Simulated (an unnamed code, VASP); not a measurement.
Given: the input of a run of the unnamed code on TiSe.

The input input.yaml:

```yaml
crystal:
  lattice:
    - [4.1218857937, 0.0, 0.0]
    - [0.0, 4.1218857937, 0.0]
    - [0.0, 0.0, 5.9035425042]
  atoms:
    - { symbol: Se, position: [0.0, 0.5, 0.760556] }
    - { symbol: Se, position: [0.5, 0.0, 0.239444] }
    - { symbol: Ti, position: [0.0, 0.0, 0.0] }
    - { symbol: Ti, position: [0.5, 0.5, 0.0] }
hamiltonian:
  xc: pbesol
  pseudopotentials: { kind: paw }
kpoints:
  mp_grid: { grid: [7, 7, 5] }
scf:
  occupations: { method: fermi_dirac, width: 0.05 }
output:
  forces: true
  stress: true
  eigenvalues: true
```

Potentials or basis: unnamed-code PAW.

Command:

```console
$ dft run input.yaml --threads 1 --pin off --max-ram 3584MiB --backend cpu --events-out ev --progress --plain --runs-dir out
```

Task: Translate it to VASP 6.6.1. Potentials there: VASP PAW PBE potentials, release 64 (Se, Ti_sv).

Result: As run (the cutoff follows the program's own potentials):

INCAR

```
SYSTEM = TiSe
PREC = Accurate
ENCUT = 520
EDIFF = 1E-7
ISMEAR = -1
SIGMA = 0.05
LREAL = .FALSE.
LASPH = .TRUE.
NELM = 60
ALGO = Normal
ISIF = 2
LWAVE = .FALSE.
LCHARG = .FALSE.
GGA = PS
NBANDS = 26
```

File KPOINTS:

```
regular mesh
0
G
  7 7 5
  0 0 0
```

The input POSCAR:

```
TiSe
1.0
    4.1218857937      0.0000000000      0.0000000000
    0.0000000000      4.1218857937      0.0000000000
    0.0000000000      0.0000000000      5.9035425042
Se Ti
2 2
Direct
    0.0000000000      0.5000000000      0.7605560000
    0.5000000000      0.0000000000      0.2394440000
    0.0000000000      0.0000000000      0.0000000000
    0.5000000000      0.5000000000      0.0000000000
```

Potentials or basis: VASP PAW PBE potentials, release 64 (Se, Ti_sv).

Launch:

```sh
$ cat potpaw_PBE.64/Se/POTCAR potpaw_PBE.64/Ti_sv/POTCAR > POTCAR
$ mpirun -np 1 vasp_std > vasp.out
```

Both were run:

|  | VASP | unnamed code | unnamed code less VASP |
| --- | --- | --- | --- |
| gap on the k mesh at the Fermi level (eV) | none | none | - |
| pressure (GPa) | 0.1 | -0.1 | -0.15 |
| largest component of the traceless stress (GPa) | 0.14 | 0.12 | -0.018 |
| rms of the force components (eV/Å) | 0.067 | 0.054 | -0.0129 |

Atom by atom the forces differ by 0.013 eV/Å (rms over components). A gap of «none» marks a metal or a gap that the smearing closes. The two sets of potentials don't hold the same shells in valence.

Caveats: this functional lacks dispersion, which binds the layers, so the pressure and a relaxed spacing across them are unreliable; the PAW data sets were made with another functional, which shifts forces and pressure a little (VASP); the PAW data sets come from PBE, with cores solved anew for the run's functional, which leaves a small shift of forces and pressure (unnamed code).

Cost of the runs:

|  | unnamed code | VASP |
| --- | --- | --- |
| wall time | 4.6 s | not given |
| run on | 1 thread | 1 core |
| processor | Intel Xeon at 2.3 GHz | Intel Xeon 6975P-C (Granite Rapids) |
| launch command | `dft run input.yaml --threads 1 --pin off --max-ram 3584MiB --backend cpu --events-out ev --progress --plain --runs-dir out` | `mpirun -np 1 vasp_std > vasp.out` |

Each run was timed once on a shared host, so it is rough. A time includes anything else that the run computed. The unnamed code was a development build. These times show the scale of the cost.
